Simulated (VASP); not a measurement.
Computed with revPBE GGA, VASP's PBE PAW potentials (set 64) (plane waves; VASP).

VASP input:

**INCAR**
```
SYSTEM=HfC
PREC=Accurate; ENCUT=520; LREAL=.FALSE.
LASPH=.TRUE.; ICHARG=11
EDIFF=1E-7; NELM=100; ALGO=Normal
LMAXMIX=6
ISMEAR=0; SIGMA=0.05
GGA=RE
LWAVE=.FALSE.; LCHARG=.FALSE.; LORBIT=11
```

### POSCAR
```
HfC
1
   -0.0000000000     2.3331390152     2.3331390152
    2.3331390152    -0.0000000000     2.3331390152
    2.3331390152     2.3331390152     0.0000000000
Hf C
1 1
Direct
  0.0000000000   0.0000000000   0.0000000000
  0.5000000000   0.5000000000   0.5000000000
```

**KPOINTS**
```
k-points along high-symmetry lines
15
Line-mode
Reciprocal
  0.000000   0.000000   0.000000 ! GAMMA
  0.500000   0.000000   0.500000 ! X

  0.500000   0.000000   0.500000 ! X
  0.625000   0.250000   0.625000 ! U

  0.375000   0.375000   0.750000 ! K
  0.000000   0.000000   0.000000 ! GAMMA

  0.000000   0.000000   0.000000 ! GAMMA
  0.500000   0.500000   0.500000 ! L

  0.500000   0.500000   0.500000 ! L
  0.500000   0.250000   0.750000 ! W

  0.500000   0.250000   0.750000 ! W
  0.500000   0.000000   0.500000 ! X
```

POTCAR, in this order: Hf_pv C (PBE.64 set). Program: vasp_std. Read from the step before: CHGCAR.

What VASP printed:

**OSZICAR**
```
       N       E                     dE             d eps       ncg     rms          rms(c)
DAV:   1     0.260876878367E+02    0.26088E+02   -0.79086E+03  1980   0.122E+03
DAV:   2    -0.156635919974E+02   -0.41751E+02   -0.39460E+02  2631   0.209E+02
DAV:   3    -0.173257856327E+02   -0.16622E+01   -0.15908E+01  2598   0.291E+01
DAV:   4    -0.173467457526E+02   -0.20960E-01   -0.20920E-01  2370   0.327E+00
DAV:   5    -0.173471028137E+02   -0.35706E-03   -0.35700E-03  2696   0.328E-01
DAV:   6    -0.173471135431E+02   -0.10729E-04   -0.10730E-04  2480   0.393E-02
DAV:   7    -0.173471137305E+02   -0.18742E-06   -0.18678E-06  2653   0.492E-03
DAV:   8    -0.173471137374E+02   -0.68851E-08   -0.65330E-08  1879   0.778E-04
   1 F= -.17347114E+02 E0= -.17346787E+02  d E =-.653767E-03
```

File OUTCAR:
```
 val. band max:        6.2652367034   @ k =   0.5625   0.1250   0.5625

 cond. band min:       6.3379353742   @ k =   0.0714   0.0714   0.0714



 k-point     1 :       0.0000    0.0000    0.0000
  band No.  band energies     occupation
      1     -23.6996      2.00000
      2     -23.6996      2.00000
      3     -23.6996      2.00000
      4      -6.3381      2.00000
      5       6.9482      0.00000
      6       6.9482      0.00000
      7       6.9482      0.00000
      8       7.3633      0.00000
      9       7.3633      0.00000
     10       7.3633      0.00000
     11       9.3199      0.00000

 k-point     2 :       0.0357    0.0000    0.0357
  band No.  band energies     occupation
      1     -23.7078      2.00000
      2     -23.7024      2.00000
      3     -23.7024      2.00000
      4      -6.2960      2.00000
      5       6.5385      0.00000
      6       6.6863      0.00000
      7       6.6863      0.00000
      8       7.3002      0.00000
      9       7.6865      0.00000
     10       7.6865      0.00000
     11       9.3394      0.00000

 k-point     3 :       0.0714    0.0000    0.0714
  band No.  band energies     occupation
      1     -23.7316      2.00000
      2     -23.7107      2.00000
      3     -23.7107      2.00000
      4      -6.1723      2.00000
      5       5.7253      2.00000
      6       6.3484      0.08980
      7       6.3484      0.08980
      8       7.1216      0.00000
      9       8.2056      0.00000
     10       8.2056      0.00000
     11       9.3973      0.00000

 k-point     4 :       0.1071    0.0000    0.1071
  band No.  band energies     occupation
      1     -23.7695      2.00000
      2     -23.7240      2.00000
      3     -23.7240      2.00000
      4      -5.9753      2.00000
      5       4.8582      2.00000
      6       6.0629      2.00000
      7       6.0629      2.00000
      8       6.8539      0.00000
      9       8.7848      0.00000
     10       8.7848      0.00000
...
```

The density is held fixed in this step, so its total energy and stress have no physical meaning. Unless said otherwise, spin-orbit coupling is left out, though it shifts the bands of the heavy elements here.

The compound is HfC in the rock salt structure. It was relaxed first. It comes out as a metal: band 5 is empty at Γ and filled a short way off, so it crosses the Fermi level. The lines "val. band max" and "cond. band min" only give the highest filled and lowest empty levels among the sampled k-points, and the space between them is no band gap.
